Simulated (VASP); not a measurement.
All values below come from r2SCAN meta-GGA, VASP's PBE PAW potentials (set 64) (plane waves; VASP).

VASP input:

**KPOINTS_OPT**
```
k-points along high-symmetry lines
5
Line-mode
Reciprocal
  0.000000   0.000000   0.000000 ! GAMMA
  0.000000   0.500000   0.500000 ! Y

  0.000000   0.500000   0.500000 ! Y
  0.000000   0.501771   0.498229 ! C_0

  0.000000   0.498229  -0.498229 ! SIGMA_0
  0.000000   0.000000   0.000000 ! GAMMA

  0.000000   0.000000   0.000000 ! GAMMA
  0.500000   0.000000   0.000000 ! Z

  0.500000   0.000000   0.000000 ! Z
  0.500000   0.498229  -0.498229 ! A_0

  0.500000   0.501771   0.498229 ! E_0
  0.500000   0.500000   0.500000 ! T

  0.500000   0.500000   0.500000 ! T
  0.000000   0.500000   0.500000 ! Y

  0.000000   0.000000   0.000000 ! GAMMA
  0.000000   0.500000   0.000000 ! S

  0.000000   0.500000   0.000000 ! S
  0.500000   0.500000   0.000000 ! R

  0.500000   0.500000   0.000000 ! R
  0.500000   0.000000   0.000000 ! Z

  0.500000   0.000000   0.000000 ! Z
  0.500000   0.500000   0.500000 ! T
```

**INCAR**
```
SYSTEM=KNbO3
PREC=Accurate; ENCUT=520; LREAL=.FALSE.
LASPH=.TRUE.
EDIFF=1E-7; NELM=100; ALGO=Normal
LMAXMIX=4; LMIXTAU=.TRUE.
ISMEAR=-5
METAGGA=R2SCAN
ISIF=2
LWAVE=.FALSE.; LCHARG=.FALSE.; LORBIT=11
NEDOS=601
LEFG=.TRUE.
```

### POSCAR
```
KNbO3
1
    3.9693581577     0.0000000000     0.0000000000
    0.0000000000     2.8557952070     2.8689112683
    0.0000000000    -2.8557952070     2.8689112683
K Nb O
1 1 3
Direct
  0.5000000000   0.5122800646   0.5122800646
  0.0000000000   0.9978128881   0.9978128881
  0.0000000000   0.5354530715   0.0286716124
  0.0000000000   0.0286716124   0.5354530715
  0.5000000000   0.0337923635   0.0337923635
```

### KPOINTS
```
Automatic mesh
0
Gamma
6 6 6
0 0 0
```

POTCAR, in this order: K_sv Nb_sv O (PBE.64 set). Program: vasp_std.

Output

OUTCAR:
```
 ion  position               nearest neighbor table
   1  0.500  0.512  0.512-   5 2.75   4 2.79   3 2.79   3 2.79   4 2.79   5 2.86   5 2.86   4 2.88
                             3 2.88   4 2.88   3 2.88   2 3.42   2 3.42
   2  0.000  0.998  0.998-   3 1.88   4 1.88   5 2.00   5 2.00   3 2.18   4 2.18   1 3.42   1 3.42
  LATTYP: Found a base centered orthorhombic cell.
 ALAT       =     5.7115904140
 B/A-ratio  =     1.0045927878
 C/A-ratio  =     0.6949654772
 Subroutine PRICEL returns:
 Original cell was already a primitive cell.
 Subroutine GETGRP returns: Found  4 space group operations
The static configuration has the point symmetry C_2v.
The dynamic configuration has the point symmetry C_2v.
 Subroutine INISYM returns: Found  4 space group operations
 Subroutine IBZKPT returns following result:
 Found     52 irreducible k-points:

 Following reciprocal coordinates:
            Coordinates               Weight
  0.000000  0.000000  0.000000      1.000000
  0.166667  0.000000  0.000000      2.000000
  0.333333  0.000000  0.000000      2.000000
  0.500000  0.000000  0.000000      1.000000
  0.000000  0.166667  0.000000      4.000000
  0.166667  0.166667  0.000000      8.000000
  0.333333  0.166667  0.000000      8.000000
  0.500000  0.166667  0.000000      4.000000
  0.000000  0.333333 -0.000000      4.000000
  0.166667  0.333333 -0.000000      8.000000
  0.333333  0.333333 -0.000000      8.000000
  0.500000  0.333333 -0.000000      4.000000
  0.000000  0.500000  0.000000      2.000000
  0.166667  0.500000  0.000000      4.000000
  0.333333  0.500000  0.000000      4.000000
  0.500000  0.500000  0.000000      2.000000
  0.000000  0.166667  0.166667      2.000000
  0.166667  0.166667  0.166667      4.000000
  0.333333  0.166667  0.166667      4.000000
  0.500000  0.166667  0.166667      2.000000
  0.000000  0.333333  0.166667      4.000000
  0.166667  0.333333  0.166667      8.000000
  0.333333  0.333333  0.166667      8.000000
  0.500000  0.333333  0.166667      4.000000
  0.000000  0.500000  0.166667      4.000000
  0.166667  0.500000  0.166667      8.000000
  0.333333  0.500000  0.166667      8.000000
  0.500000  0.500000  0.166667      4.000000
  0.000000 -0.333333  0.166667      4.000000
  0.166667 -0.333333  0.166667      8.000000
  0.333333 -0.333333  0.166667      8.000000
  0.500000 -0.333333  0.166667      4.000000
  0.000000 -0.166667  0.166667      2.000000
  0.166667 -0.166667  0.166667      4.000000
  0.333333 -0.166667  0.166667      4.000000
  0.500000 -0.166667  0.166667      2.000000
  0.000000  0.333333  0.333333      2.000000
  0.166667  0.333333  0.333333      4.000000
  0.333333  0.333333  0.333333      4.000000
  0.500000  0.333333  0.333333      2.000000
   k-points           NKPTS =     52   k-points in BZ     NKDIM =     52   number of bands    NBANDS=     24
   number of dos      NEDOS =    601   number of ions     NIONS =      5
   total plane-waves  NPLWV =  27000
   dimension x,y,z NGX =    30 NGY =   30 NGZ =   30
   dimension x,y,z NGXF=    60 NGYF=   60 NGZF=   60
   ions per type =               1   1   3
   PREC   = accura    normal or accurate (medium, high low for compatibility)
   ISTART =      0    job   : 0-new  1-cont  2-samecut
   ICHARG =      2    charge: 1-file 2-atom 10-const
   ISPIN  =      1    spin polarized calculation?
   LNONCOLLINEAR =      F non collinear calculations
   LSORBIT =      F    spin-orbit coupling
   INIWAV =      1    electr: 0-lowe 1-rand  2-diag
   ENCUT  =  520.0 eV  38.22 Ry    6.18 a.u.   7.38  7.53  7.53*2*pi/ulx,y,z
   NELM   =    100;   NELMIN=  2; NELMDL= -5     # of ELM steps
   EDIFF  = 0.1E-06   stopping-criterion for ELM
...
```

### OSZICAR
```
       N       E                     dE             d eps       ncg     rms          rms(c)
DAV:   1     0.370754512981E+03    0.37075E+03   -0.22895E+04  2496   0.171E+03
DAV:   2    -0.576790468545E+02   -0.42843E+03   -0.42315E+03  3312   0.560E+02
DAV:   3    -0.852106732071E+02   -0.27532E+02   -0.27454E+02  4168   0.127E+02
DAV:   4    -0.861665678125E+02   -0.95589E+00   -0.95482E+00  4088   0.204E+01
DAV:   5    -0.861828475190E+02   -0.16280E-01   -0.16278E-01  3976   0.258E+00    0.198E+01
DAV:   6    -0.643390460144E+02    0.21844E+02   -0.35136E+01  3936   0.531E+01    0.545E+00
DAV:   7    -0.620149526260E+02    0.23241E+01   -0.21586E+00  3312   0.126E+01    0.291E+00
DAV:   8    -0.657969511995E+02   -0.37820E+01   -0.12992E+00  3096   0.101E+01    0.130E+00
DAV:   9    -0.626070872691E+02    0.31899E+01   -0.84060E-01  3016   0.818E+00    0.335E-01
DAV:  10    -0.627498349324E+02   -0.14275E+00   -0.94751E-02  4352   0.272E+00    0.393E-01
DAV:  11    -0.627251987182E+02    0.24636E-01   -0.80985E-03  3448   0.855E-01    0.246E-01
DAV:  12    -0.627892955261E+02   -0.64097E-01   -0.44398E-02  2784   0.240E+00    0.132E-01
DAV:  13    -0.627863200299E+02    0.29755E-02   -0.54303E-03  3384   0.733E-01    0.560E-02
DAV:  14    -0.627863160478E+02    0.39821E-05   -0.15990E-04  4224   0.105E-01    0.515E-02
DAV:  15    -0.627870580721E+02   -0.74202E-03   -0.98739E-05  3768   0.109E-01    0.450E-02
DAV:  16    -0.627883501100E+02   -0.12920E-02   -0.12596E-03  2808   0.363E-01    0.610E-02
DAV:  17    -0.627885274962E+02   -0.17739E-03   -0.15307E-04  3072   0.102E-01    0.292E-02
DAV:  18    -0.627885633714E+02   -0.35875E-04   -0.19192E-05  3752   0.384E-02    0.130E-02
DAV:  19    -0.627885701615E+02   -0.67900E-05   -0.99382E-06  4200   0.316E-02    0.102E-02
DAV:  20    -0.627885718867E+02   -0.17252E-05   -0.26623E-06  3352   0.163E-02    0.768E-03
DAV:  21    -0.627885726276E+02   -0.74087E-06   -0.65734E-07  3328   0.705E-03    0.306E-03
DAV:  22    -0.627885728719E+02   -0.24439E-06   -0.22794E-07  2336   0.470E-03    0.160E-03
DAV:  23    -0.627885728741E+02   -0.21387E-08   -0.16602E-08  1752   0.151E-03
   1 F= -.62788573E+02 E0= -.62788573E+02  d E =0.000000E+00
       N       E                     dE             ncg
       N       E                     dE             ncg
```

**OUTCAR**
```
------------------------ aborting loop because EDIFF is reached ----------------------------------------
  FORCE on cell =-STRESS in cart. coord.  units (eV):
  Direction    XX          YY          ZZ          XY          YZ          ZX
  --------------------------------------------------------------------------------------
  Total       -0.0411276      0.0355025      0.0261408      0.0000000      0.0000000      0.0000000
  in kB       -1.0130928      0.8745298      0.6439235      0.0000000      0.0000000      0.0000000
  external PRESSURE =       0.1684535 kB  Pullay stress =       0.0000000 kB
  volume of cell :       65.04
      direct lattice vectors                 reciprocal lattice vectors
     3.969358158  0.000000000  0.000000000     0.251929899  0.000000000  0.000000000
     0.000000000  2.855795207  2.868911268     0.000000000  0.175082583  0.174282142
     0.000000000 -2.855795207  2.868911268     0.000000000 -0.175082583  0.174282142
 POSITION                                       TOTAL-FORCE (eV/Angst)
 -----------------------------------------------------------------------------------
      1.98468      0.00000      2.93937         0.000000      0.000000      0.002985
      0.00000      0.00000      5.72527         0.000000      0.000000      0.001415
      0.00000      1.44726      1.61842         0.000000      0.002365     -0.002029
      0.00000     -1.44726      1.61842         0.000000     -0.002365     -0.002029
      1.98468      0.00000      0.19389         0.000000      0.000000     -0.000342
 -----------------------------------------------------------------------------------
    total drift:                                0.000000     -0.000001     -0.001221
  FREE ENERGIE OF THE ION-ELECTRON SYSTEM (eV)
  ---------------------------------------------------
  free  energy   TOTEN  =       -62.7885728741 eV

  energy  without entropy=      -62.7885728741  energy(sigma->0) =      -62.78857287

 total charge

# of ion       s       p       d       tot
------------------------------------------
    1        1.962   5.698   0.042   7.702
    2        2.205   6.130   2.003  10.339
    3        1.574   3.511   0.000   5.086
    4        1.574   3.511   0.000   5.086
    5        1.571   3.521   0.000   5.092
--------------------------------------------------
tot          8.887  22.371   2.045  33.303
```
(Selected blocks of OUTCAR.)

The structure comes from a computed database's KNbO3 entry (Amm2); how it stands against other phases isn't given here. It was relaxed first.
